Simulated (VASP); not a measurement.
```xyz
1
Lattice="0.0000 2.5754 2.5754 2.5754 0.0000 2.5754 2.5754 2.5754 0.0000" Properties=species:S:1:pos:R:3 pbc="T T T"
La     0.0000     0.0000     0.0000
```

These are PBEsol GGA, VASP's PBE PAW potentials (set 64) (plane waves; VASP) values and carry that method's errors. Settings: 400 eV cut-off, 11×11×11 Γ-centred mesh, first-order Methfessel-Paxton smearing of 0.10 eV, potentials La.

What does the run give for the energy per atom (σ→0), band gap (on the k-mesh) with the smallest direct gap where there is one?

The band gap (on the k-mesh) is none (metal, semimetal or under 0.01 eV). The energy per atom (σ→0) is -5.345 eV/atom.

The absolute energy has meaning only against runs of the same code, potentials and settings.

The structure was generated: La was put into the fcc type (Fm-3m), which need not be its known phase. It was relaxed first, which changed the volume by -9 %. The start is the result of an earlier pass.
